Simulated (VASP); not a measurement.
# WC6O6 in VASP: a series of runs

The runs below take WC6O6 through relaxation of the atoms, with r2SCAN+D4, PBE.

All numbers are computed with VASP 6.6.1; they aren't measurements. Logs are shortened: lines on timing, memory, paths and dates and some standing lists are left out, and cuts for length are marked.

## (1) The molecule as given

The cell holds a molecule in a box, 13 atoms: a = 15.000 Å, b = 15.300 Å, c = 15.600 Å, α = 90.00°, β = 90.00°, γ = 90.00°.

## (2) Relaxation of the atoms, r2SCAN+D4

File INCAR:

```
SYSTEM = WC6O6
PREC = Accurate
ENCUT = 520
EDIFF = 1E-6
ISMEAR = 0
SIGMA = 0.01
LREAL = .False.
LASPH = .True.
NELM = 60
ALGO = Normal
ISIF = 2
LWAVE = .False.
LCHARG = .False.
METAGGA = R2SCAN
LMIXTAU = .True.
IVDW = 13
VDW_S6 = 1.0
VDW_S8 = 0.6018749
VDW_A1 = 0.51559235
VDW_A2 = 5.77342911
IBRION = 2
NSW = 60
EDIFFG = -0.01
```

File KPOINTS:

```
regular mesh
0
Gamma
  1 1 1
  0 0 0
```

File POSCAR:

```
WC6O6
1.0
   15.0000000000      0.0000000000      0.0000000000
    0.0000000000     15.3000000000      0.0000000000
    0.0000000000      0.0000000000     15.6000000000
W C O
1 6 6
Direct
    0.5000000000      0.5000000000      0.5000000000
    0.6373333300      0.5000000000      0.5000000000
    0.3626666700      0.5000000000      0.5000000000
    0.5000000000      0.6346405200      0.5000000000
    0.5000000000      0.3653594800      0.5000000000
    0.5000000000      0.5000000000      0.6320512800
    0.5000000000      0.5000000000      0.3679487200
    0.7140000000      0.5000000000      0.5000000000
    0.2860000000      0.5000000000      0.5000000000
    0.5000000000      0.7098039200      0.5000000000
    0.5000000000      0.2901960800      0.5000000000
    0.5000000000      0.5000000000      0.7057692300
    0.5000000000      0.5000000000      0.2942307700
```

Potentials or basis: VASP PAW PBE potentials, release 64 (W_sv, C, O).

The run is started by

```console
$ cat potpaw_PBE.64/W_sv/POTCAR potpaw_PBE.64/C/POTCAR potpaw_PBE.64/O/POTCAR > POTCAR
$ mpirun -np 4 vasp_gam > vasp.out
```

OUTCAR:

```text
SYSTEM = WC6O6
   PREC = Accurate
   ENCUT = 520
   EDIFF = 1E-6
   ISMEAR = 0
   LREAL = .False.
   LASPH = .True.
   NELM = 60
   ISIF = 2
   METAGGA = R2SCAN
   IVDW = 13
   IBRION = 2
   NSW = 60
   EDIFFG = -0.01

 ion  position               nearest neighbor table
   1  0.500  0.500  0.500-   2 2.06   3 2.06   4 2.06   5 2.06   6 2.06   7 2.06
   2  0.637  0.500  0.500-   8 1.15   1 2.06
   3  0.363  0.500  0.500-   9 1.15   1 2.06
   4  0.500  0.635  0.500-  10 1.15   1 2.06
   5  0.500  0.365  0.500-  11 1.15   1 2.06
   6  0.500  0.500  0.632-  12 1.15   1 2.06
   7  0.500  0.500  0.368-  13 1.15   1 2.06
   8  0.714  0.500  0.500-   2 1.15
   9  0.286  0.500  0.500-   3 1.15
  10  0.500  0.710  0.500-   4 1.15
  11  0.500  0.290  0.500-   5 1.15
  12  0.500  0.500  0.706-   6 1.15
  13  0.500  0.500  0.294-   7 1.15

  LATTYP: Found a simple orthorhombic cell.
 ALAT       =    15.0000000000
 B/A-ratio  =     1.0200000000
 C/A-ratio  =     1.0400000000

  Lattice vectors:

 A1 = (  15.0000000000,   0.0000000000,   0.0000000000)
 A2 = (   0.0000000000,  15.3000000000,   0.0000000000)
 A3 = (   0.0000000000,   0.0000000000,  15.6000000000)

Analysis of symmetry for initial positions (statically):
=====================================================================
 Subroutine PRICEL returns:
 Original cell was already a primitive cell.

 Routine SETGRP: Setting up the symmetry group for a
 simple orthorhombic supercell.

 Subroutine GETGRP returns: Found  8 space group operations
 (whereof  8 operations were pure point group operations)
 out of a pool of  8 trial point group operations.

The static configuration has the point symmetry D_2h.

Analysis of symmetry for dynamics (positions and initial velocities):
=====================================================================
 Subroutine PRICEL returns:
 Original cell was already a primitive cell.

 Routine SETGRP: Setting up the symmetry group for a
 simple orthorhombic supercell.

 Subroutine GETGRP returns: Found  8 space group operations
 (whereof  8 operations were pure point group operations)
 out of a pool of  8 trial point group operations.

The dynamic configuration has the point symmetry D_2h.

 Subroutine INISYM returns: Found  8 space group operations
 (whereof  8 operations are pure point group operations),
 and found     1 'primitive' translations

----------------------------------------------------------------------------------------

                                     Primitive cell

  volume of cell :    3580.2000
[... 67 lines left out ...]
            Coordinates               Weight
  0.000000  0.000000  0.000000      1.000000
   k-points           NKPTS =      1   k-points in BZ     NKDIM =      1   number of bands    NBANDS=     44
   number of dos      NEDOS =    301   number of ions     NIONS =     13
   total plane-waves  NPLWV = ******
   dimension x,y,z NGX =   112 NGY =  120 NGZ =  120
   dimension x,y,z NGXF=   224 NGYF=  240 NGZF=  240
   ions per type =               1   6   6
   NGX,Y,Z   is equivalent  to a cutoff of  12.41, 13.04, 12.79 a.u.
   NGXF,Y,Z  is equivalent  to a cutoff of  24.83, 26.08, 25.58 a.u.
 SYSTEM =  WC6O6
   PREC   = accura    normal or accurate (medium, high low for compatibility)
   ISTART =      0    job   : 0-new  1-cont  2-samecut
   ICHARG =      2    charge: 1-file 2-atom 10-const
   ISPIN  =      1    spin polarized calculation?
   LNONCOLLINEAR =      F non collinear calculations
   LSORBIT =      F    spin-orbit coupling
   LASPH  =      T    aspherical Exc in radial PAW
   ENCUT  =  520.0 eV  38.22 Ry    6.18 a.u.  27.89 28.45 29.01*2*pi/ulx,y,z
   NELM   =     60;   NELMIN=  2; NELMDL= -5     # of ELM steps
   EDIFF  = 0.1E-05   stopping-criterion for ELM
   LREAL  =      F    real-space projection
   EDIFFG = -.1E-01   stopping-criterion for IOM
   NSW    =     60    number of steps for IOM
   IBRION =      2    ionic relax: 0-MD 1-quasi-New 2-CG
   NFREE  =      1    steps in history (QN), initial steepest desc. (CG)
   ISIF   =      2    stress and relaxation
   ISYM   =      2    0-nonsym 1-usesym 2-fastsym
   POTIM  = 0.5000    time-step for ionic-motion
   TEBEG  =    0.0;   TEEND  =   0.0 temperature during run
   PSTRESS=    0.0 pullay stress
   NELECT =      74.0000    total number of electrons
   NUPDOWN=      -1.0000    fix difference up-down
   EMIN   =  10.00;   EMAX   =-10.00  energy-range for DOS
   EFERMI =   0.00;   METHOD = LEGACY
   ISMEAR =     0;   SIGMA  =   0.01  broadening in eV -4-tet -1-fermi 0-gaus
   EFERMI_NEDOS =   21; number of points for ismear=-14 and -15
   IALGO  =     38    algorithm
   IMIX   =      4    mixing-type and parameters
     AMIX     =   0.40;   BMIX     =  1.00
     AMIX_MAG =   1.60;   BMIX_MAG =  1.00
  volume/ion in A,a.u.               =     275.40      1858.49
  Fermi-wavevector in a.u.,A,eV,Ry     =   0.449279  0.849015  2.746360  0.201852
  Thomas-Fermi vector in A             =   1.429263
   LORBIT       =      0    0 simple, 1 ext, 2 COOP (PROOUT), +10 PAW based schemes
   METAGGA = R2SCAN    functional components
   LHFCALC =     F    Hartree Fock is set to
   AEXX    =    0.0000 exact exchange contribution
   IVDW    =    13    specifies the selected vdW correction
   LEPSILON=     F    determine dielectric tensor
   LRPA    =     F    only Hartree local field effects (RPA)
 conjugate gradient relaxation of ions
 non-spin polarized calculation
 Gauss-broadening in eV      SIGMA  =   0.01
  energy-cutoff  :      520.00
  volume of cell :     3580.20
 maximum number of plane-waves:     48187
 NGX is ok and might be reduce to   112
   NGX = 55   NGY = 57   NGZ = 59

--------------------------------------- Ionic step        1  -------------------------------------------

 number of electron      73.9999990 magnetization

 Free energy of the ion-electron system (eV)
  ---------------------------------------------------
  ext. energy  EPLUGINS =         0.00000000
  ---------------------------------------------------
  free energy    TOTEN  =      -155.36107235 eV

  energy without entropy =     -155.36107235  energy(sigma->0) =     -155.36107235

------------------------ aborting loop because EDIFF is reached ----------------------------------------

  DFT-D4 for vdW energy calculation

  Edisp (eV):   -0.14637
[... 195 lines left out ...]
--------------------------------------- Ionic step        5  -------------------------------------------

 number of electron      74.0000001 magnetization

 Free energy of the ion-electron system (eV)
  ---------------------------------------------------
  ext. energy  EPLUGINS =         0.00000000
  ---------------------------------------------------
  free energy    TOTEN  =      -155.36826891 eV

  energy without entropy =     -155.36826891  energy(sigma->0) =     -155.36826891

 E-fermi :  -6.2066     XC(G=0):  -0.6163

 val. band max:       -6.3498658261   @ k =   0.0000   0.0000   0.0000
 cond. band min:      -2.5362374940   @ k =   0.0000   0.0000   0.0000
 fundamental gap:      3.8136283321
 Fermi energy:        -6.2065724689

 k-point     1 :       0.0000    0.0000    0.0000
  band No.  band energies     occupation
      1     -79.8441      2.00000
      2     -43.6229      2.00000
      3     -43.6224      2.00000
      4     -43.6223      2.00000
      5     -30.1796      2.00000
      6     -30.1609      2.00000
[... 80 lines left out ...]
  FREE ENERGIE OF THE ION-ELECTRON SYSTEM (eV)
  ---------------------------------------------------
  free  energy   TOTEN  =      -155.5152195784 eV

  energy  without entropy=     -155.5152195784  energy(sigma->0) =     -155.51521958

 reached required accuracy - stopping structural energy minimisation
```

Run time: 27 min. Hardware: 4 MPI ranks of AMD EPYC 9R45 (Zen 5), shared host; peak memory 1.4 GiB.

What came out:

```
Free energy                     : -155.5152 eV
Energy gained by relaxing       : 0.6 meV/atom
Ionic steps                     : 5
Largest force after relaxing    : 0.008 eV/Å
Gap between the frontier levels : 3.81 eV
Dispersion energy per atom      : -0.011 eV
```

Forces on the atoms (eV/Å):
```
W    0.000  0.000  0.000
C   -0.005  0.000  0.000
C    0.005  0.000  0.000
C    0.000 -0.007  0.000
C    0.000  0.007  0.000
C    0.000  0.000 -0.008
C    0.000  0.000  0.008
O   -0.004  0.000  0.000
O    0.004  0.000  0.000
O    0.000 -0.002  0.000
O    0.000  0.002  0.000
O    0.000  0.000 -0.002
O    0.000  0.000  0.002
```

Step by step:
```
step  energy change (eV)  largest force (eV/Å)  pressure (GPa)
   1              0.0000                0.3332           -0.04
   2              0.1218                2.1863           -0.21
   3             -0.0019                0.1480           -0.06
   4             -0.0063                0.0743           -0.04
   5             -0.0078                0.0079           -0.01
```

Final structure:
```
W C O
1.0
    15.00000    0.00000    0.00000
     0.00000   15.30000    0.00000
     0.00000    0.00000   15.60000
W C O
1 6 6
Cartesian
  7.5000 7.6500 7.8000
  9.5497 7.6500 7.8000
  5.4503 7.6500 7.8000
  7.5000 9.6994 7.8000
  7.5000 5.6006 7.8000
  7.5000 7.6500 9.8496
  7.5000 7.6500 5.7504
  10.7009 7.6500 7.8000
  4.2991 7.6500 7.8000
  7.5000 10.8505 7.8000
  7.5000 4.4495 7.8000
  7.5000 7.6500 11.0007
  7.5000 7.6500 4.5993
```

Caveat: the standard files for N, O and F lose accuracy on very short bonds; the PAW data sets were made with another functional, which shifts forces and pressure a little; spin-orbit coupling is left out, which moves the levels of the heavy elements.

## (3) Relaxation of the atoms, PBE

File INCAR:

```
ALGO = Normal
EDIFF = 1E-6
EDIFFG = -0.01
ENCUT = 520
GGA = PE
IBRION = 2
ISIF = 2
ISMEAR = 0
LASPH = True
LCHARG = False
LREAL = False
LWAVE = False
NELM = 100
NSW = 60
PREC = Accurate
SIGMA = 0.01
```

File KPOINTS:

```
k-points
0
Gamma
  1 1 1
```

POSCAR is that of step 2.

Potentials or basis: VASP PAW PBE potentials, release 64 (W_sv, C, O).

The run is started by

```console
$ cat potpaw_PBE.64/W_sv/POTCAR potpaw_PBE.64/C/POTCAR potpaw_PBE.64/O/POTCAR > POTCAR
$ mpirun -np 4 vasp_gam > vasp.out
```

Wall time 9.5 min (4 MPI ranks of Intel Xeon Platinum 8375C at 2.90GHz (Ice Lake), shared host); peak memory 0.95 GiB.

It converged, with:

| Property | Result |
| --- | --- |
| Free energy | -107.0582 eV |
| Energy gained by relaxing | 2.4 meV/atom |
| Ionic steps | 9 |
| Gap between the frontier levels | 3.49 eV |

Step by step:
```csv
step,energy change (eV),largest force (eV/Å),pressure (GPa)
1,0.0000,1.1234,0.09
2,2.4589,8.3344,-0.64
3,-0.0312,0.0377,-0.01
4,-0.0312,0.0145,0.00
5,-0.0312,0.0332,0.00
6,-0.0312,0.0255,-0.01
7,-0.0313,0.0147,-0.01
8,-0.0308,0.1504,-0.02
9,-0.0313,0.0009,-0.01
```

Final structure:
```yaml
crystal:
  lattice:
    - [15.00000, 0.00000, 0.00000]
    - [0.00000, 15.30000, 0.00000]
    - [0.00000, 0.00000, 15.60000]
  atoms:
    - { symbol: W, position: [0.50000, 0.50000, 0.50000] }
    - { symbol: C, position: [0.63709, 0.50000, 0.50000] }
    - { symbol: C, position: [0.36291, 0.50000, 0.50000] }
    - { symbol: C, position: [0.50000, 0.63440, 0.50000] }
    - { symbol: C, position: [0.50000, 0.36560, 0.50000] }
    - { symbol: C, position: [0.50000, 0.50000, 0.63182] }
    - { symbol: C, position: [0.50000, 0.50000, 0.36818] }
    - { symbol: O, position: [0.71441, 0.50000, 0.50000] }
    - { symbol: O, position: [0.28559, 0.50000, 0.50000] }
    - { symbol: O, position: [0.50000, 0.71020, 0.50000] }
    - { symbol: O, position: [0.50000, 0.28980, 0.50000] }
    - { symbol: O, position: [0.50000, 0.50000, 0.70616] }
    - { symbol: O, position: [0.50000, 0.50000, 0.29384] }
```

Levels at points of the mesh, in eV from the valence-band top:
```csv
k point,band 33,band 34,band 35,band 36,band 37,band 38,band 39,band 40,band 41,band 42
"(0.00, 0.00, 0.00)",-3.73,-3.73,0.00,0.00,0.00,3.49,3.49,3.49,4.01,4.01
```

Caveat: the standard files for N, O and F lose accuracy on very short bonds; spin-orbit coupling is left out, which moves the levels of the heavy elements. A hybrid or GW would open this gap; PBE tends to underestimate it.
